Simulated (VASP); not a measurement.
# Al15ZnN15O (a cell with a defect) in VASP: single point with PBE

Aim: the single point of Al15ZnN15O (a cell with a defect) with PBE.

Everything below comes from runs of VASP 6.6.1. Logs are shortened: lines on timing, memory, paths and dates and some standing lists are left out, and cuts for length are marked.

**1. The cell of the first run**

The cell holds a defect, 32 atoms: a = 7.566 Å, b = 7.566 Å, c = 7.566 Å, α = 109.47°, β = 109.47°, γ = 109.47°.

**2. Single point, PBE**

File INCAR:

```
PREC = Accurate
ENCUT = 520
EDIFF = 1E-6
ISMEAR = 0
SIGMA = 0.01
LREAL = Auto
LASPH = True
NELM = 60
ALGO = Normal
ISIF = 2
LWAVE = False
LCHARG = True
GGA = PE
LELF = True
LVHAR = True
NBANDS = 91
LUSENCCL = False
```

File KPOINTS:

```
regular mesh
0
Gamma
  2 2 2
```

File POSCAR:

```
Al15ZnN15O
1.0
   -4.3679871192      4.3679871192     -4.3679871192
    4.3679871192      4.3679871192      4.3679871192
    4.3679871192     -4.3679871192     -4.3679871192
Zn Al O N
1 15 1 15
Direct
    0.0000000000      0.0189255289      0.0000000000
    0.2521758973      0.5009124669      0.2521758973
    0.5009552495      0.0000418713      0.5009552495
    0.7450957780      0.4939684050      0.7450957780
    0.7478241027      0.2487365695      0.0000000000
    0.0000000000      0.7488726269      0.2549042220
    0.2508943123      0.2509324581      0.5006651976
    0.4993348024      0.7502672605      0.7502291147
    0.4990447505      0.4990866218      0.0000000000
    0.7491056877      0.0000381458      0.2497708853
    0.0000000000      0.4990866218      0.4990447505
    0.2497708853      0.0000381458      0.7491056877
    0.2549042220      0.7488726269      0.0000000000
    0.5006651976      0.2509324581      0.2508943123
    0.7502291147      0.7502672605      0.4993348024
    0.0000000000      0.2487365695      0.7478241027
    0.0000000000      0.7270796299      0.0000000000
    0.2660665738      0.2646097484      0.2660665738
    0.5012105173      0.7518426141      0.5012105173
    0.7507621520      0.2505374798      0.7507621520
    0.7339334262     -0.0014568254      0.0000000000
    0.0000000000      0.4997753278      0.2492378480
    0.2502459483     -0.0012948059      0.4967127880
    0.5032872120      0.5019924061      0.7535331603
    0.4987894827      0.2506320968      0.0000000000
    0.7497540517      0.7484592458      0.2464668397
    0.0000000000      0.2506320968      0.4987894827
    0.2464668397      0.7484592458      0.7497540517
    0.2492378480      0.4997753278      0.0000000000
    0.4967127880     -0.0012948059      0.2502459483
    0.7535331603      0.5019924061      0.5032872120
    0.0000000000     -0.0014568254      0.7339334262
```

Potentials or basis: VASP PAW PBE potentials, release 64 (Zn, Al, O, N).

On the command line:

```sh
> cat potpaw_PBE.64/Zn/POTCAR potpaw_PBE.64/Al/POTCAR potpaw_PBE.64/O/POTCAR potpaw_PBE.64/N/POTCAR > POTCAR
> mpirun -np 1 vasp_std > vasp.out
```

OUTCAR:

```text
PREC = Accurate
   ENCUT = 520
   EDIFF = 1E-6
   ISMEAR = 0
   LREAL = Auto
   LASPH = True
   NELM = 60
   ISIF = 2
   GGA = PE

 ion  position               nearest neighbor table
   1  0.000  0.019  0.000-  18 1.97  21 1.97  32 1.97  17 2.21   5 2.98  16 2.98   2 2.98   7 3.10
                            14 3.10  15 3.10   8 3.10  12 3.10  10 3.10
   2  0.252  0.501  0.252-  18 1.86  19 1.89  22 1.90  29 1.90   1 2.98   8 3.08  15 3.08   7 3.08
                            14 3.08   9 3.08  11 3.08   3 3.08   6 3.09  13 3.09  16 3.12   5 3.12
   3  0.501  0.000  0.501-  19 1.88  23 1.88  30 1.88  20 1.89   4 3.05   8 3.08  15 3.08   5 3.08
                            16 3.08   2 3.08  10 3.08  12 3.08   7 3.09  14 3.09   6 3.09  13 3.09
   4  0.745  0.494  0.745-  20 1.87  24 1.87  31 1.87  17 1.88   3 3.05   7 3.05  14 3.05   5 3.09
                            16 3.09   9 3.09  11 3.09  15 3.10   8 3.10   6 3.15  13 3.15
   5  0.748  0.249  0.000-  21 1.86  25 1.89  22 1.90  20 1.90   1 2.98  12 3.08  14 3.08   8 3.08
                            10 3.08   3 3.08  11 3.08   9 3.08   6 3.09   4 3.09   2 3.12  16 3.12
   6  0.000  0.749  0.255-  22 1.87  26 1.87  23 1.87  17 1.88  11 3.05  12 3.05  15 3.05   2 3.09
                             5 3.09   3 3.09   9 3.09  10 3.10   7 3.10  13 3.15   4 3.15
   7  0.251  0.251  0.501-  18 1.85  27 1.89  23 1.90  24 1.91   4 3.05  16 3.08   2 3.08  11 3.08
                             8 3.08  12 3.08   9 3.08  14 3.09   3 3.09   1 3.10  10 3.10   6 3.10
   8  0.499  0.750  0.750-  21 1.85  19 1.89  24 1.90  28 1.91  13 3.05   2 3.08   5 3.08   3 3.08
                            12 3.08   7 3.08  11 3.08  10 3.09   9 3.09   1 3.10  15 3.10   4 3.10
   9  0.499  0.499  0.000-  25 1.88  24 1.88  26 1.88  29 1.89  13 3.05  14 3.08  12 3.08  16 3.08
                             2 3.08   5 3.08  15 3.08   7 3.08  10 3.09   8 3.09   4 3.09   6 3.09
  10  0.749  0.000  0.250-  21 1.85  27 1.89  26 1.90  30 1.91  13 3.05  16 3.08   5 3.08  11 3.08
[... 15 lines left out ...]
  19  0.501  0.752  0.501-   3 1.88   2 1.89   8 1.89  15 1.89
  20  0.751  0.251  0.751-   4 1.87   3 1.89   5 1.90  16 1.90
  21  0.734  0.999  0.000-   8 1.85  10 1.85   5 1.86   1 1.97
  22  0.000  0.500  0.249-   6 1.87  11 1.89   2 1.90   5 1.90
[... 8 lines left out ...]
  31  0.754  0.502  0.503-   4 1.87  11 1.88  15 1.90  14 1.91
  32  0.000  0.999  0.734-  15 1.85  12 1.85  16 1.86   1 1.97

  LATTYP: Found a body centered cubic cell.
 ALAT       =     8.7359742384

  Lattice vectors:

 A1 = (  -4.3679871192,   4.3679871192,  -4.3679871192)
 A2 = (   4.3679871192,   4.3679871192,   4.3679871192)
 A3 = (   4.3679871192,  -4.3679871192,  -4.3679871192)

Analysis of symmetry for initial positions (statically):
=====================================================================
 Subroutine PRICEL returns:
 Original cell was already a primitive cell.

 Routine SETGRP: Setting up the symmetry group for a
 body centered cubic supercell.

 Subroutine GETGRP returns: Found  6 space group operations
 (whereof  6 operations were pure point group operations)
 out of a pool of 48 trial point group operations.

The static configuration has the point symmetry C_3v.

Analysis of symmetry for dynamics (positions and initial velocities):
=====================================================================
 Subroutine PRICEL returns:
 Original cell was already a primitive cell.

 Routine SETGRP: Setting up the symmetry group for a
 body centered cubic supercell.

 Subroutine GETGRP returns: Found  6 space group operations
 (whereof  6 operations were pure point group operations)
 out of a pool of 48 trial point group operations.

The dynamic configuration has the point symmetry C_3v.

 Subroutine INISYM returns: Found  6 space group operations
 (whereof  6 operations are pure point group operations),
 and found     1 'primitive' translations

----------------------------------------------------------------------------------------

                                     Primitive cell

  volume of cell :     333.3527

  direct lattice vectors                    reciprocal lattice vectors
    -4.367987119  4.367987119 -4.367987119     0.000000000  0.114469202 -0.114469202
     4.367987119  4.367987119  4.367987119     0.114469202  0.114469202  0.000000000
     4.367987119 -4.367987119 -4.367987119     0.114469202  0.000000000 -0.114469202

  length of vectors
     7.565575617  7.565575617  7.565575617     0.161883898  0.161883898  0.161883898

  position of ions in fractional coordinates (direct lattice)
     0.000000000  0.018925529  0.000000000
     0.252175897  0.500912467  0.252175897
     0.500955250  0.000041871  0.500955250
     0.745095778  0.493968405  0.745095778
     0.747824103  0.248736569  0.000000000
     0.000000000  0.748872627  0.254904222
[... 24 lines left out ...]
     0.753533160  0.501992406  0.503287212
     0.000000000  0.998543175  0.733933426

  ion indices of the primitive-cell ions
   primitive index   ion index
                 1           1
                 2           2
                 3           3
                 4           4
                 5           5
                 6           6
[... 24 lines left out ...]
                31          31
                32          32

----------------------------------------------------------------------------------------

 KPOINTS: regular mesh

Automatic generation of k-mesh.
 Grid dimensions read from file:
 generate k-points for:    2    2    2

 Generating k-lattice:

  Cartesian coordinates                     Fractional coordinates (reciprocal lattice)
     0.000000000  0.057234601 -0.057234601     0.500000000  0.000000000  0.000000000
     0.057234601  0.057234601  0.000000000     0.000000000  0.500000000  0.000000000
     0.057234601  0.000000000 -0.057234601     0.000000000  0.000000000  0.500000000

  Length of vectors
     0.080941949  0.080941949  0.080941949

  Shift w.r.t. Gamma in fractional coordinates (k-lattice)
     0.000000000  0.000000000  0.000000000

 Subroutine IBZKPT returns following result:
 ===========================================

 Found      4 irreducible k-points:

 Following reciprocal coordinates:
            Coordinates               Weight
  0.000000  0.000000  0.000000      1.000000
  0.500000  0.000000  0.000000      3.000000
  0.000000  0.500000  0.000000      3.000000
  0.500000  0.500000  0.500000      1.000000
   k-points           NKPTS =      4   k-points in BZ     NKDIM =      4   number of bands    NBANDS=     91
   number of dos      NEDOS =    301   number of ions     NIONS =     32
   total plane-waves  NPLWV = 175616
   dimension x,y,z NGX =    56 NGY =   56 NGZ =   56
   dimension x,y,z NGXF=   112 NGYF=  112 NGZF=  112
   ions per type =               1  15   1  15
   NGX,Y,Z   is equivalent  to a cutoff of  12.31, 12.31, 12.31 a.u.
   NGXF,Y,Z  is equivalent  to a cutoff of  24.61, 24.61, 24.61 a.u.
 SYSTEM =  unknown system
   PREC   = accura    normal or accurate (medium, high low for compatibility)
   ISTART =      0    job   : 0-new  1-cont  2-samecut
   ICHARG =      2    charge: 1-file 2-atom 10-const
   ISPIN  =      1    spin polarized calculation?
   LNONCOLLINEAR =      F non collinear calculations
   LSORBIT =      F    spin-orbit coupling
   LASPH  =      T    aspherical Exc in radial PAW
   ENCUT  =  520.0 eV  38.22 Ry    6.18 a.u.  14.07 14.07 14.07*2*pi/ulx,y,z
   NELM   =     60;   NELMIN=  2; NELMDL= -5     # of ELM steps
   EDIFF  = 0.1E-05   stopping-criterion for ELM
   LREAL  =      T    real-space projection
   EDIFFG = 0.1E-04   stopping-criterion for IOM
   NSW    =      0    number of steps for IOM
   IBRION =     -1    ionic relax: 0-MD 1-quasi-New 2-CG
   NFREE  =      0    steps in history (QN), initial steepest desc. (CG)
   ISIF   =      2    stress and relaxation
   ISYM   =      2    0-nonsym 1-usesym 2-fastsym
   POTIM  = 0.5000    time-step for ionic-motion
   TEBEG  =    0.0;   TEEND  =   0.0 temperature during run
   PSTRESS=    0.0 pullay stress
   NELECT =     138.0000    total number of electrons
   NUPDOWN=      -1.0000    fix difference up-down
   EMIN   =  10.00;   EMAX   =-10.00  energy-range for DOS
   EFERMI =   0.00;   METHOD = LEGACY
   ISMEAR =     0;   SIGMA  =   0.01  broadening in eV -4-tet -1-fermi 0-gaus
   EFERMI_NEDOS =   21; number of points for ismear=-14 and -15
   IALGO  =     38    algorithm
   IMIX   =      4    mixing-type and parameters
     AMIX     =   0.40;   BMIX     =  1.00
     AMIX_MAG =   1.60;   BMIX_MAG =  1.00
  volume/ion in A,a.u.               =      10.42        70.30
  Fermi-wavevector in a.u.,A,eV,Ry     =   1.220112  2.305678 20.254644  1.488674
  Thomas-Fermi vector in A             =   2.355341
   LORBIT       =      0    0 simple, 1 ext, 2 COOP (PROOUT), +10 PAW based schemes
   GGA     = PE    functional components
   LHFCALC =     F    Hartree Fock is set to
   AEXX    =    0.0000 exact exchange contribution
   IVDW    =     0    specifies the selected vdW correction
   LEPSILON=     F    determine dielectric tensor
   LRPA    =     F    only Hartree local field effects (RPA)
 non-spin polarized calculation
 Gauss-broadening in eV      SIGMA  =   0.01
  energy-cutoff  :      520.00
  volume of cell :      333.35
 maximum number of plane-waves:      8992
   NGX = 29   NGY = 29   NGZ = 29

 number of electron     138.0000006 magnetization

 Free energy of the ion-electron system (eV)
  ---------------------------------------------------
  ext. energy  EPLUGINS =         0.00000000
  ---------------------------------------------------
  free energy    TOTEN  =      -231.45961368 eV

  energy without entropy =     -231.45961368  energy(sigma->0) =     -231.45961368

 E-fermi :   6.1401     XC(G=0): -10.9783

 val. band max:        6.0836370122   @ k =   0.0000   0.0000   0.0000
 cond. band min:       8.9825018253   @ k =   0.0000   0.0000   0.0000
 fundamental gap:      2.8988648131
 Fermi energy:         6.1401492158

 k-point     1 :       0.0000    0.0000    0.0000
  band No.  band energies     occupation
      1     -12.7195      2.00000
      2      -9.1074      2.00000
      3      -7.4376      2.00000
      4      -7.4376      2.00000
      5      -7.4209      2.00000
      6      -7.4209      2.00000
[... 325 lines left out ...]
     80      12.0892      0.00000
     81      12.0892      0.00000
 [bands above 81 left out]

------------------------ aborting loop because EDIFF is reached ----------------------------------------

  FORCE on cell =-STRESS in cart. coord.  units (eV):
  Direction    XX          YY          ZZ          XY          YZ          ZX
  --------------------------------------------------------------------------------------
  -------------------------------------------------------------------------------------
  Total       12.7168458     12.7168458     12.7168458      0.3111795      0.3111795      0.3111795
  in kB       61.1203666     61.1203666     61.1203666      1.4956073      1.4956073      1.4956073
  external PRESSURE =      61.1203666 kB  Pullay stress =       0.0000000 kB

 VOLUME and BASIS-vectors are now :
 -----------------------------------------------------------------------------
  energy-cutoff  :      520.00
  volume of cell :      333.35
      direct lattice vectors                 reciprocal lattice vectors
    -4.367987119  4.367987119 -4.367987119     0.000000000  0.114469202 -0.114469202
     4.367987119  4.367987119  4.367987119     0.114469202  0.114469202  0.000000000
     4.367987119 -4.367987119 -4.367987119     0.114469202  0.000000000 -0.114469202

 POSITION                                       TOTAL-FORCE (eV/Angst)
 -----------------------------------------------------------------------------------
      0.08267      0.08267      0.08267        -0.008602     -0.008602     -0.008602
      2.18798      2.18798     -0.01502        -0.001601     -0.001601      0.001112
      0.00018      0.00018     -4.37615         0.001255      0.001255      0.003360
      2.15765      2.15765     -4.35149        -0.008209     -0.008209      0.008873
     -2.18001      4.35296     -2.18001        -0.001601      0.001112     -0.001601
      4.38448      2.15765      2.15765         0.008873     -0.008209     -0.008209
[... 24 lines left out ...]
      1.09963      3.28577     -3.29708        -0.000114      0.001347      0.001245
      7.56744      1.15581      1.15581        -0.030148      0.025528      0.025528
 -----------------------------------------------------------------------------------
    total drift:                               -0.009800     -0.009797     -0.009839

  FREE ENERGIE OF THE ION-ELECTRON SYSTEM (eV)
  ---------------------------------------------------
  free  energy   TOTEN  =      -231.4596136797 eV

  energy  without entropy=     -231.4596136797  energy(sigma->0) =     -231.45961368
```

Run time: 33 s. Hardware: 1 × NVIDIA H100 80GB with 1 thread of AMD EPYC 7R13 (Zen 3), shared host; peak memory 1.4 GiB.

Results:

| Item | Value |
| --- | --- |
| Free energy | -231.4596 eV |
| Pressure | 6.1 GPa |
| Largest force | 0.047 eV/Å |
| Band gap on the k mesh | 2.90 eV |

Forces on the atoms (eV/Å):
```
Zn  -0.009 -0.009 -0.009
Al  -0.002 -0.002  0.001
Al   0.001  0.001  0.003
Al  -0.008 -0.008  0.009
Al  -0.002  0.001 -0.002
Al   0.009 -0.008 -0.008
Al   0.000 -0.003  0.001
Al  -0.003  0.001  0.000
Al   0.001  0.003  0.001
Al   0.000  0.001 -0.003
Al   0.003  0.001  0.001
Al   0.001  0.000 -0.003
Al  -0.008  0.009 -0.008
Al  -0.003  0.000  0.001
Al   0.001 -0.003  0.000
Al   0.001 -0.002 -0.002
O   -0.010 -0.010 -0.010
N    0.026  0.026 -0.030
N    0.000  0.000 -0.001
N    0.000  0.000  0.000
N    0.026 -0.030  0.026
N    0.000  0.000  0.000
N    0.001  0.001  0.000
N    0.001  0.000  0.001
N    0.000 -0.001  0.000
N    0.001  0.000  0.001
N   -0.001  0.000  0.000
N    0.000  0.001  0.001
N    0.000  0.000  0.000
N    0.001  0.001  0.000
N    0.000  0.001  0.001
N   -0.030  0.026  0.026
```

Stress tensor (GPa, compression positive):
```
6.11 0.15 0.15
0.15 6.11 0.15
0.15 0.15 6.11
```

Caveat: the k points lie up to 0.51 Å⁻¹ apart.
